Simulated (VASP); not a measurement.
```
Gd
1.0
    1.85130    -3.20655     0.00000
    1.85130     3.20655     0.00000
    0.00000     0.00000     5.89560
Gd
2
Direct
  0.33333   0.66667   0.25000
  0.66667   0.33333   0.75000
```

The base run (VASP): PBE GGA, plane waves, VASP's PBE PAW potentials (set 64). Settings: 400 eV cut-off, 10×10×6 Γ-centred mesh, first-order Methfessel-Paxton smearing of 0.10 eV, potentials Gd_3.

The 4f electrons are frozen in the core of the lanthanide potential, so 4f levels and their magnetism are missing. The runs are not spin-polarised, though real Gd is a ferromagnetic metal.

One setting is varied; ΔE counts from the base run. The base run took about 50 core-seconds. Times come from single runs on busy shared machines, so they are rough: good to a factor of about 2.

Pressures at a finite cut-off, here 400 eV, hold a Pulay part, which this task's highest cut-off puts under 0.2 GPa.

| setting | cost over the base run | electronic steps | ΔE (meV/atom) | pressure (GPa) |
|---|---|---|---|---|
| KPOINTS 4×4×2 Monkhorst-Pack mesh | about 1/3 | 12 | -15.5 | -2.19 |
| KPOINTS 5×5×3 Monkhorst-Pack mesh | about 1/2 | 12 | 24.1 | -2.07 |
| KPOINTS 7×7×4 Monkhorst-Pack mesh | about 1/2 | 12 | -2.6 | -2.39 |
| base run | reference | 12 | 0.0 | -2.14 |
| KPOINTS 10×10×6 Monkhorst-Pack mesh | … | 12 | … | … |

Fill in the missing entries.

- KPOINTS 10×10×6 Monkhorst-Pack mesh, cost over the base run: within a factor of 2
- KPOINTS 10×10×6 Monkhorst-Pack mesh, ΔE (meV/atom): 3.0
- KPOINTS 10×10×6 Monkhorst-Pack mesh, pressure (GPa): -2.24

Left out are runs that failed, have no time on record or changed the cell.

The compound is Gd in the hcp structure. The cell was not relaxed at this level.
